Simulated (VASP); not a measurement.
Level of theory: LDA (Ceperley-Alder, Perdew-Zunger), VASP's LDA PAW potentials (set 64) (plane waves; VASP).

Input for VASP

**INCAR**
```
ALGO  =  Normal   # blocked Davidson
ENCUT  =  500
EDIFF  =  1E-6
ISMEAR  =  1
LREAL  =  F   # projection in real space or not
LMAXMIX  =  6
LWAVE  =  F
IBRION  =  2   # conjugate gradients
LASPH  =  T
SIGMA  =  0.1
SYSTEM  =  PtAl2
LCHARG  =  F
PSTRESS  =  450
NSW  =  40
EDIFFG  =  -0.02
ISIF  =  3
NELM  =  100
PREC  =  Accurate
```

KPOINTS:
```
Automatic mesh
0
Gamma
10 10 10
0 0 0
```

File POSCAR:
```
PtAl2
1
    0.0000000000     2.7407194706     2.7407194706
    2.7407194706    -0.0000000000     2.7407194706
    2.7407194706     2.7407194706    -0.0000000000
Al Pt
2 1
Direct
  0.2500000000   0.2500000000   0.2500000000
  0.7500000000   0.7500000000   0.7500000000
  0.0000000000   1.0000000000   1.0000000000
```

POTCAR, in this order: Al Pt (LDA.64 set). Program: vasp_std.

Unless said otherwise, spin-orbit coupling is left out, though it shifts the bands of the heavy elements here.

Problem. Predict the energy per atom (σ→0, without the pV term) and band gap (on the k-mesh).

Solution. 
```json
{
 "energy per atom (σ→0)": "-5.844 eV/atom",
 "band gap (on the k-mesh)": "none (metal, semimetal or under 0.01 eV)"
}
```

### OSZICAR
```
...
DAV:   6    -0.177008286201E+02    0.64058E+00   -0.20656E+00  1320   0.150E+01    0.370E+00
DAV:   7    -0.175795853068E+02    0.12124E+00   -0.99458E-02  1232   0.316E+00    0.232E+00
DAV:   8    -0.175330275429E+02    0.46558E-01   -0.27760E-02  1332   0.156E+00    0.295E-01
DAV:   9    -0.175328650487E+02    0.16249E-03   -0.11628E-03  1388   0.320E-01    0.161E-01
DAV:  10    -0.175328523013E+02    0.12747E-04   -0.14388E-04  1316   0.109E-01    0.157E-02
DAV:  11    -0.175328512308E+02    0.10705E-05   -0.27152E-06  1288   0.162E-02    0.101E-02
DAV:  12    -0.175328511945E+02    0.36295E-07   -0.92873E-08   728   0.313E-03
   1 F= -.59683826E+01 E0= -.59675507E+01  d E =-.596838E+01
```

The compound is PtAl2 in the fluorite structure. It was relaxed first under an external pressure of 45 GPa. F and E0 in the last line of OSZICAR are per cell and include the pV term.
